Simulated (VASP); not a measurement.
A periodic (001) film of InP (zinc blende) under uniaxial in-plane strain along a face diagonal of the cubic cell, with the other in-plane axis held at its unstrained length, normal axis and ions relaxed with PBEsol. Gaps from mBJ in VASP (PAW), over mesh and path in the film cell's folded zone.

Unless said otherwise, spin-orbit coupling is left out, though it shifts the bands of the heavy elements here.

```csv
strain (%),gap (eV)
-1,1.603
+1,1.530
```

Take the line through the two rows and predict the gap at -2 %.

The slope is -0.036 eV per cent, which gives 1.567 + (-0.036)(-2) = 1.64 eV. The run gave 1.56 eV, -0.08 eV from the line, so the dependence isn't linear over this range. The rows lie on either side of the unstrained crystal, where the top of the valence band is degenerate. Strain of either sign splits it, which puts a kink in the gap there, so a straight line drawn across it doesn't give the slope under compression.

Runs of the series that failed, ran out of time, didn't relax or are held back are left out.

The compound is InP in the zinc blende structure.
